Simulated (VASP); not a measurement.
VASP runs on Ni3Al (L1_2) share one base input (PBE GGA, plane waves, VASP's PBE PAW potentials (set 64)) and change the settings named in each case.

### POSCAR
```
Ni3Al
1
    3.5017940000     0.0000000000     0.0000000000
    0.0000000000     3.5058800000     0.0000000000
    0.0000000000     0.0000000000     3.6196940000
Al Ni
1 3
Direct
  0.0000000000   0.0000000000   0.0000000000
  0.0000000000   0.5000000000   0.5000000000
  0.5000000000   0.0000000000   0.5000000000
  0.5231620000   0.5000000000   0.0000000000
```

INCAR:
```
SYSTEM = Ni3Al
PREC = Accurate; ENCUT = 400; LREAL = .FALSE.
LASPH = .TRUE.
EDIFF = 1E-6; NELM = 100; ALGO = Normal
LMAXMIX = 4
ISMEAR = 1; SIGMA = 0.1
GGA = PE
MAGMOM = 0.0 3*0.5
ISPIN = 2
ISIF = 2
LWAVE = .FALSE.; LCHARG = .FALSE.; LORBIT = 10
```

KPOINTS:
```
Regular mesh
0
Gamma
  8 8 8
0 0 0
```

POTCAR, in this order: Al Ni (PBE.64 set). Program: vasp_std.

```csv
change,pressure (GPa),electronic steps
base run,4.09,16
"AMIX = 1.0, BMIX = 1.0, IMIX = 1 (crashed)",-,11
"AMIX = 0.6, BMIX = 1.0, IMIX = 4",4.06,18
"AMIX = 0.1, BMIX = 1.0, IMIX = 4",3.85,18
"AMIX = 0.6, BMIX = 3.0, IMIX = 4",3.91,20
"AMIX = 0.1, BMIX = 0.0001, IMIX = 1",4.41,52
```

Left out are runs that ran out of time, are held back, or changed the cell or the kind of run, fixed moments of cells without a moment, rows past the twelfth, gaps on odd meshes and pressures of charged cells.

The mixing settings change the path to self-consistency, not the pressure of a given converged state. The finished runs have almost the same free energy, so the spread in their pressures shows that the density or moments are not fully converged at this EDIFF. It is not a physical effect.

The compound is Ni3Al in the L1_2 structure. The cell was not relaxed at this level, it is distorted from the ideal structure. The spin order is the one that the start imposed; others were not tried in this run.
